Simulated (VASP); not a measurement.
Computed with PBEsol GGA with spin-orbit coupling, VASP's PBE PAW potentials (set 64) (plane waves; VASP).

VASP ran on this input.

**KPOINTS_OPT**
```
k-points along high-symmetry lines
5
Line-mode
Reciprocal
  0.000000   0.000000   0.000000 ! GAMMA
  0.500000   0.000000   0.000000 ! M

  0.500000   0.000000   0.000000 ! M
  0.333333   0.333333   0.000000 ! K

  0.333333   0.333333   0.000000 ! K
  0.000000   0.000000   0.000000 ! GAMMA

  0.000000   0.000000   0.000000 ! GAMMA
  0.000000   0.000000   0.500000 ! A

  0.000000   0.000000   0.500000 ! A
  0.500000   0.000000   0.500000 ! L

  0.500000   0.000000   0.500000 ! L
  0.333333   0.333333   0.500000 ! H

  0.333333   0.333333   0.500000 ! H
  0.000000   0.000000   0.500000 ! A

  0.500000   0.000000   0.500000 ! L
  0.500000   0.000000   0.000000 ! M

  0.333333   0.333333   0.500000 ! H
  0.333333   0.333333   0.000000 ! K
```

POSCAR:
```
MoSeS
3.2000220
  1.0000001360   0.0000000000   0.0000000000
 -0.5000000680   0.8660255164   0.0000000000
  0.0000000000   0.0000000000   5.1291012235
Mo Se S
2 2 2
direct
  0.3333330000   0.6666670000   0.1090609008
  0.6666670000   0.3333330000   0.4928003450
  0.3333330000   0.6666670000   0.5958151467
  0.3333330000   0.6666670000   0.3896626431
  0.6666670000   0.3333330000   0.0153436616
  0.6666670000   0.3333330000   0.2029173027
```

File KPOINTS:
```
kpoints
0
gamma
  7 7 2
```

**INCAR**
```
! general
SYSTEM      =  MoSeS
PREC        =  Accurate
ENCUT       =  400   ! plane-wave cut-off (eV)
LREAL       =  .FALSE.
LASPH       =  .TRUE.   ! aspherical one-centre terms

! electronic loop
EDIFF       =  1E-6
NELM        =  100
ALGO        =  Normal
LMAXMIX     =  4   ! l cut-off of mixed one-centre charges

! smearing
ISMEAR      =  0
SIGMA       =  0.05

! functional
GGA         =  PS   ! PBEsol
GGA_COMPAT  =  .FALSE.

! spin
MAGMOM      =  0 0 0 0 0 0 0 0 0 0 0 0 0 0 0 0 0 0
LSORBIT     =  .TRUE.

! output
LWAVE       =  .FALSE.
LCHARG      =  .FALSE.
```

POTCAR, in this order: Mo_sv Se S (PBE.64 set). Program: vasp_ncl.

The cell holds a wide vacuum, so values per volume refer to the whole cell.

Estimate the energy per atom (σ→0), band gap (over mesh and band path).

* **energy per atom (σ→0)**: -7.535 eV/atom
* **band gap (over mesh and band path)**: 0.83 eV

**OSZICAR**
```
...
DAV:  13    -0.452107252805E+02   -0.15454E-03   -0.22721E-04  3668   0.754E-02    0.264E-02
DAV:  14    -0.452109548993E+02   -0.22962E-03   -0.17884E-04  3432   0.538E-02    0.201E-02
DAV:  15    -0.452110523205E+02   -0.97421E-04   -0.11564E-04  3498   0.435E-02    0.126E-02
DAV:  16    -0.452110617807E+02   -0.94602E-05   -0.19538E-05  3320   0.203E-02    0.616E-03
DAV:  17    -0.452110621069E+02   -0.32625E-06   -0.19700E-06  2914   0.732E-03
   1 F= -.45211062E+02 E0= -.45211062E+02  d E =-.772236E-12  mag=     0.0000    -0.0000    -0.0000
       N       E                     dE             ncg
       N       E                     dE             ncg
```

The cell is a sheet with vacuum, built from a database entry that may be metastable or hypothetical.
